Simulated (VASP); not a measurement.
Computed with r2SCAN meta-GGA, VASP's PBE PAW potentials (set 64) (plane waves; VASP).

VASP input:

INCAR:
```
SYSTEM = K(100) slab
PREC = Normal; ENCUT = 400; LREAL = .FALSE.
LASPH = .TRUE.
EDIFF = 1E-5; NELM = 100; NELMIN = 4
ALGO = Normal; LMIXTAU = .TRUE.
ISMEAR = 1; SIGMA = 0.1
METAGGA = R2SCAN
IBRION = 2; NSW = 50; ISIF = 2
EDIFFG = -0.03
LWAVE = .TRUE.; LCHARG = .FALSE.
DIPOL = 0.5 0.5 0.5
LDIPOL = .TRUE.; IDIPOL = 3
```

### POSCAR
```
K(100) slab
1.0
  5.3328517564   0.0000000000   0.0000000000
  0.0000000000   5.3328517564   0.0000000000
  0.0000000000   0.0000000000  25.8158505480
K
4
Cartesian
  2.6664258782   0.0000000000   8.9082755486
  0.0000000000   2.6664258782  11.5747173041
  2.6664258782   0.0000000000  14.2411332439
  0.0000000000   2.6664258782  16.9075749994
```

### KPOINTS
```
Automatic mesh
0
Gamma
5 5 1
0 0 0
```

POTCAR, in this order: K_sv (PBE.64 set). Program: vasp_std.

The run wrote:

File OUTCAR:
```
 ion  position               nearest neighbor table
   1  0.500  0.000  0.345-
   2  0.000  0.500  0.448-
   3  0.500  0.000  0.552-
   4  0.000  0.500  0.655-
  LATTYP: Found a simple tetragonal cell.
 ALAT       =     5.3328517564
 C/A-ratio  =     4.8409090909
 Subroutine PRICEL returns:
 Original cell was already a primitive cell.
 Subroutine GETGRP returns: Found 16 space group operations
The static configuration has the point symmetry D_2d.
 The point group associated with its full space group is D_4h.
The dynamic configuration has the point symmetry D_2d.
 Subroutine INISYM returns: Found 16 space group operations
 Subroutine IBZKPT returns following result:
 Found      6 irreducible k-points:

 Following reciprocal coordinates:
            Coordinates               Weight
  0.000000  0.000000  0.000000      1.000000
  0.200000  0.000000  0.000000      4.000000
  0.400000  0.000000  0.000000      4.000000
  0.200000  0.200000  0.000000      4.000000
  0.400000  0.200000  0.000000      8.000000
  0.400000  0.400000  0.000000      4.000000
   k-points           NKPTS =      6   k-points in BZ     NKDIM =      6   number of bands    NBANDS=     22
   number of dos      NEDOS =    301   number of ions     NIONS =      4
   total plane-waves  NPLWV =  98784
   dimension x,y,z NGX =    28 NGY =   28 NGZ =  126
   dimension x,y,z NGXF=    56 NGYF=   56 NGZF=  252
   ions per type =               4
   PREC   = normal    normal or accurate (medium, high low for compatibility)
   ISTART =      0    job   : 0-new  1-cont  2-samecut
   ICHARG =      2    charge: 1-file 2-atom 10-const
   ISPIN  =      1    spin polarized calculation?
   LNONCOLLINEAR =      F non collinear calculations
   LSORBIT =      F    spin-orbit coupling
   INIWAV =      1    electr: 0-lowe 1-rand  2-diag
   ENCUT  =  400.0 eV  29.40 Ry    5.42 a.u.   8.70  8.70 42.10*2*pi/ulx,y,z
   NELM   =    100;   NELMIN=  4; NELMDL= -5     # of ELM steps
   EDIFF  = 0.1E-04   stopping-criterion for ELM
   LREAL  =      F    real-space projection
   NLSPLINE    = F    spline interpolate recip. space projectors
   LMAXMIX     =    2 max onsite mixed and CHGCAR
   VOSKOWN=      0    Vosko Wilk Nusair interpolation
   EDIFFG = -.3E-01   stopping-criterion for IOM
   NSW    =     50    number of steps for IOM
   NBLOCK =      1;   KBLOCK =     50    inner block; outer block
   IBRION =      2    ionic relax: 0-MD 1-quasi-New 2-CG
   NFREE  =      1    steps in history (QN), initial steepest desc. (CG)
   ISIF   =      2    stress and relaxation
   ISYM   =      2    0-nonsym 1-usesym 2-fastsym
   TEIN   =    0.0    initial temperature
   TEBEG  =    0.0;   TEEND  =   0.0 temperature during run
   SMASS  =  -3.00    Nose mass-parameter (am)
   PSTRESS=    0.0 pullay stress
   NELECT =      36.0000    total number of electrons
   EFERMI =   0.00;   METHOD = LEGACY
   ISMEAR =     1;   SIGMA  =   0.10  broadening in eV -4-tet -1-fermi 0-gaus
   IALGO  =     38    algorithm
   LDIAG  =      T    sub-space diagonalisation (order eigenvalues)
   IMIX   =      4    mixing-type and parameters
     AMIX     =   0.40;   BMIX     =  1.00
     AMIX_MAG =   1.60;   BMIX_MAG =  1.00
     AMIN     =   0.10
   METAGGA = R2SCAN    functional components
   VOSKOWN =     0    Vosko Wilk Nusair interpolation
   LHFCALC =     F    Hartree Fock is set to
   LHFONE  =     F    Hartree Fock one center treatment
   AEXX    =    0.0000 exact exchange contribution
   IVDW    =     0    specifies the selected vdW correction
   LEPSILON=     F    determine dielectric tensor
   LRPA    =     F    only Hartree local field effects (RPA)
  energy-cutoff  :      400.00
...
```

**OSZICAR**
```
...
DAV:  15    -0.236621615845E+02   -0.15768E-01   -0.35556E-03   264   0.700E-01    0.300E-02
DAV:  16    -0.236222092675E+02    0.39952E-01   -0.28757E-02   264   0.197E+00    0.391E-02
DAV:  17    -0.236204654481E+02    0.17438E-02   -0.24339E-04   312   0.125E-01    0.430E-02
DAV:  18    -0.236067475112E+02    0.13718E-01   -0.75081E-03   264   0.923E-01    0.660E-02
DAV:  19    -0.236047804652E+02    0.19670E-02   -0.51372E-04   312   0.195E-01    0.751E-02
DAV:  20    -0.236097941324E+02   -0.50137E-02   -0.11734E-03   264   0.346E-01    0.682E-02
DAV:  21    -0.236195872803E+02   -0.97931E-02   -0.33668E-03   264   0.623E-01    0.489E-02
DAV:  22    -0.236089994541E+02    0.10588E-01   -0.38805E-03   264   0.618E-01    0.836E-02
DAV:  23    -0.236159937077E+02   -0.69943E-02   -0.20626E-03   264   0.459E-01    0.596E-02
DAV:  24    -0.236231708098E+02   -0.71771E-02   -0.98776E-04   270   0.339E-01    0.522E-02
DAV:  25    -0.236140611485E+02    0.91097E-02   -0.25451E-03   264   0.538E-01    0.645E-02
DAV:  26    -0.236118561992E+02    0.22049E-02   -0.31642E-04   276   0.167E-01    0.609E-02
DAV:  27    -0.236061896221E+02    0.56666E-02   -0.10659E-03   264   0.317E-01    0.612E-02
DAV:  28    -0.236190150816E+02   -0.12825E-01   -0.30295E-03   264   0.564E-01    0.403E-02
DAV:  29    -0.236256062440E+02   -0.65912E-02   -0.64507E-04   270   0.257E-01    0.355E-02
DAV:  30    -0.236386664019E+02   -0.13060E-01   -0.27298E-03   270   0.565E-01    0.302E-02
DAV:  31    -0.235992780471E+02    0.39388E-01   -0.30437E-02   264   0.178E+00    0.114E-01
DAV:  32    -0.236064642898E+02   -0.71862E-02   -0.18957E-03   264   0.430E-01    0.121E-01
DAV:  33    -0.236022156234E+02    0.42487E-02   -0.35232E-04   276   0.187E-01    0.129E-01
DAV:  34    -0.236012091792E+02    0.10064E-02   -0.70725E-05   246   0.743E-02    0.129E-01
DAV:  35    -0.236039472943E+02   -0.27381E-02   -0.51880E-04   264   0.229E-01    0.124E-01
DAV:  36    -0.236053991014E+02   -0.14518E-02   -0.48415E-05   186   0.489E-02    0.116E-01
DAV:  37    -0.236060966548E+02   -0.69755E-03   -0.98996E-06   198   0.267E-02    0.113E-01
DAV:  38    -0.236091632799E+02   -0.30666E-02   -0.19434E-04   276   0.771E-02    0.954E-02
DAV:  39    -0.236106751543E+02   -0.15119E-02   -0.34585E-04   282   0.185E-01    0.766E-02
DAV:  40    -0.236059763756E+02    0.46988E-02   -0.10516E-03   264   0.333E-01    0.735E-02
DAV:  41    -0.236048099309E+02    0.11664E-02   -0.10316E-04   288   0.104E-01    0.696E-02
DAV:  42    -0.235965684694E+02    0.82415E-02   -0.24107E-03   264   0.450E-01    0.685E-02
DAV:  43    -0.236009918587E+02   -0.44234E-02   -0.89775E-04   264   0.270E-01    0.613E-02
DAV:  44    -0.235938500097E+02    0.71418E-02   -0.22633E-03   264   0.435E-01    0.606E-02
DAV:  45    -0.235982631157E+02   -0.44131E-02   -0.57368E-04   264   0.205E-01    0.517E-02
DAV:  46    -0.235996572905E+02   -0.13942E-02   -0.14678E-04   288   0.669E-02    0.248E-02
DAV:  47    -0.236149823270E+02   -0.15325E-01   -0.46641E-03   264   0.647E-01    0.188E-02
DAV:  48    -0.236105529369E+02    0.44294E-02   -0.32202E-04   264   0.161E-01    0.196E-02
DAV:  49    -0.236078588322E+02    0.26941E-02   -0.15724E-04   264   0.124E-01    0.191E-02
DAV:  50    -0.236024623230E+02    0.53965E-02   -0.56707E-04   264   0.218E-01    0.215E-02
DAV:  51    -0.235957293067E+02    0.67330E-02   -0.12128E-03   276   0.304E-01    0.187E-02
DAV:  52    -0.235943486908E+02    0.13806E-02   -0.19630E-04   306   0.126E-01    0.667E-03
DAV:  53    -0.235913150604E+02    0.30336E-02   -0.26771E-04   270   0.140E-01    0.688E-03
DAV:  54    -0.235913664349E+02   -0.51374E-04   -0.81685E-06   228   0.128E-02    0.649E-03
DAV:  55    -0.235912114259E+02    0.15501E-03   -0.13754E-06   198   0.914E-03    0.692E-03
DAV:  56    -0.235912827192E+02   -0.71293E-04   -0.23742E-07   156   0.406E-03    0.690E-03
DAV:  57    -0.235906166879E+02    0.66603E-03   -0.14815E-05   174   0.359E-02    0.693E-03
DAV:  58    -0.235907079307E+02   -0.91243E-04   -0.84610E-07   216   0.980E-03    0.707E-03
DAV:  59    -0.235911354192E+02   -0.42749E-03   -0.54765E-06   168   0.199E-02    0.702E-03
DAV:  60    -0.235910650756E+02    0.70344E-04   -0.59125E-07   162   0.672E-03    0.702E-03
DAV:  61    -0.235909649745E+02    0.10010E-03   -0.49756E-07   162   0.607E-03    0.703E-03
DAV:  62    -0.235911913986E+02   -0.22642E-03   -0.60481E-05   270   0.752E-02    0.103E-02
DAV:  63    -0.235870142956E+02    0.41771E-02   -0.66750E-04   270   0.223E-01    0.101E-02
DAV:  64    -0.235870043544E+02    0.99412E-05   -0.13074E-05   234   0.268E-02
   2 F= -.23587004E+02 E0= -.23587852E+02  d E =0.681954E-01
       N       E                     dE             d eps       ncg     rms          rms(c)
DAV:   1    -0.235864034993E+02    0.61080E-03   -0.95759E-02   264   0.159E+00    0.540E-02
DAV:   2    -0.235992896311E+02   -0.12886E-01   -0.12181E-02   276   0.877E-01    0.237E-02
DAV:   3    -0.235952847105E+02    0.40049E-02   -0.30324E-03   270   0.497E-01    0.152E-02
DAV:   4    -0.235914495169E+02    0.38352E-02   -0.75711E-04   270   0.174E-01    0.970E-03
DAV:   5    -0.235907697151E+02    0.67980E-03   -0.20458E-04   288   0.131E-01    0.777E-03
DAV:   6    -0.235877027942E+02    0.30669E-02   -0.41910E-04   276   0.147E-01    0.682E-03
DAV:   7    -0.235875310716E+02    0.17172E-03   -0.10115E-05   234   0.171E-02    0.712E-03
DAV:   8    -0.235874327589E+02    0.98313E-04   -0.42902E-06   198   0.203E-02    0.742E-03
DAV:   9    -0.235867394973E+02    0.69326E-03   -0.18878E-05   180   0.339E-02    0.654E-03
DAV:  10    -0.235826766185E+02    0.40629E-02   -0.72006E-04   264   0.180E-01    0.126E-02
DAV:  11    -0.235799868923E+02    0.26897E-02   -0.50568E-04   294   0.128E-01    0.121E-02
DAV:  12    -0.235799035652E+02    0.83327E-04   -0.10553E-05   228   0.134E-02    0.110E-02
DAV:  13    -0.235799108202E+02   -0.72550E-05   -0.82813E-07   228   0.875E-03
   3 F= -.23579911E+02 E0= -.23580685E+02  d E =0.752889E-01
       N       E                     dE             d eps       ncg     rms          rms(c)
DAV:   1    -0.235789082369E+02    0.99533E-03   -0.38279E-01   264   0.318E+00    0.103E-01
DAV:   2    -0.236048155654E+02   -0.25907E-01   -0.41283E-02   282   0.150E+00    0.547E-02
DAV:   3    -0.236004603725E+02    0.43552E-02   -0.98397E-03   276   0.854E-01    0.345E-02
DAV:   4    -0.235939751971E+02    0.64852E-02   -0.19047E-03   278   0.278E-01    0.169E-02
DAV:   5    -0.235925387082E+02    0.14365E-02   -0.17615E-03   264   0.400E-01    0.107E-02
DAV:   6    -0.235865864430E+02    0.59523E-02   -0.13053E-03   276   0.227E-01    0.850E-03
DAV:   7    -0.235871508269E+02   -0.56438E-03   -0.95121E-05   250   0.629E-02    0.819E-03
DAV:   8    -0.235860164521E+02    0.11344E-02   -0.79573E-05   254   0.637E-02    0.727E-03
DAV:   9    -0.235820252960E+02    0.39912E-02   -0.11980E-03   264   0.235E-01    0.592E-03
DAV:  10    -0.235821085155E+02   -0.83219E-04   -0.27787E-05   234   0.179E-02    0.548E-03
DAV:  11    -0.235822584233E+02   -0.14991E-03   -0.38432E-06   210   0.199E-02    0.533E-03
DAV:  12    -0.235822164811E+02    0.41942E-04   -0.42049E-07   210   0.536E-03    0.535E-03
DAV:  13    -0.235823216390E+02   -0.10516E-03   -0.14962E-06   180   0.938E-03    0.525E-03
DAV:  14    -0.235824417864E+02   -0.12015E-03   -0.30239E-05   216   0.420E-02    0.109E-02
DAV:  15    -0.235835627790E+02   -0.11210E-02   -0.65527E-05   216   0.587E-02    0.153E-02
DAV:  16    -0.235833605363E+02    0.20224E-03   -0.79843E-06   168   0.192E-02    0.121E-02
DAV:  17    -0.235798572486E+02    0.35033E-02   -0.70448E-04   264   0.165E-01    0.197E-02
DAV:  18    -0.235794459036E+02    0.41134E-03   -0.47862E-05   216   0.518E-02    0.253E-02
DAV:  19    -0.235778384148E+02    0.16075E-02   -0.45323E-04   264   0.135E-01    0.400E-02
DAV:  20    -0.235780696388E+02   -0.23122E-03   -0.29010E-05   168   0.371E-02    0.421E-02
DAV:  21    -0.235774489133E+02    0.62073E-03   -0.20094E-04   216   0.844E-02    0.588E-02
DAV:  22    -0.235774458683E+02    0.30450E-05   -0.65754E-05   216   0.527E-02
   4 F= -.23577446E+02 E0= -.23578173E+02  d E =0.777539E-01
```

OUTCAR:
```
------------------------ aborting loop because EDIFF is reached ----------------------------------------
  FORCE on cell =-STRESS in cart. coord.  units (eV):
  Direction    XX          YY          ZZ          XY          YZ          ZX
  --------------------------------------------------------------------------------------
  Total       -0.5780205     -0.5780205      0.2644745      0.0000000     -0.0000000     -0.0000000
  in kB       -1.2613870     -1.2613870      0.5771503      0.0000000     -0.0000000     -0.0000000
  external PRESSURE =      -0.6485413 kB  Pullay stress =       0.0000000 kB
  volume of cell :      734.18
      direct lattice vectors                 reciprocal lattice vectors
     5.332851756  0.000000000  0.000000000     0.187516932  0.000000000  0.000000000
     0.000000000  5.332851756  0.000000000     0.000000000  0.187516932  0.000000000
     0.000000000  0.000000000 25.815850548     0.000000000  0.000000000  0.038735892
 POSITION                                       TOTAL-FORCE (eV/Angst)
 -----------------------------------------------------------------------------------
      2.66643      5.33285      8.89162         0.000000      0.000000     -0.024415
      5.33285      2.66643     11.57235        -0.000000     -0.000000     -0.007893
      2.66643      0.00000     14.24350         0.000000      0.000000      0.007893
      5.33285      2.66643     16.92423         0.000000      0.000000      0.024415
 -----------------------------------------------------------------------------------
    total drift:                                0.000000      0.000000     -0.000000
  FREE ENERGIE OF THE ION-ELECTRON SYSTEM (eV)
  ---------------------------------------------------
  free  energy   TOTEN  =       -23.5774458683 eV

  energy  without entropy=      -23.5796274235  energy(sigma->0) =      -23.57817305

 reached required accuracy - stopping structural energy minimisation
```
(Selected blocks of OUTCAR.)

### CONTCAR
```
K(100) slab
   1.00000000000000
     5.3328517564000002    0.0000000000000000    0.0000000000000000
     0.0000000000000000    5.3328517564000002    0.0000000000000000
     0.0000000000000000    0.0000000000000000   25.8158505480000002
  K
     4
Direct
     0.5000000000000000    1.0000000000000000    0.3444247594058622
     1.0000000000000000    0.5000000000000000    0.4482654679570949
     0.5000000000000000    0.0000000000000000    0.5517345320429051
     1.0000000000000000    0.5000000000000000    0.6555752405941377
```

The cell is a thin slab with vacuum, built from K (bcc): (100) face. The electronic loop converged poorly: the first ionic step used up its 100 electronic steps without reaching EDIFF, and later steps still drift by several meV before they stop. The rise in energy along the relaxation is therefore an artefact of incomplete self-consistency, and the final energy and forces are less certain than EDIFF suggests.
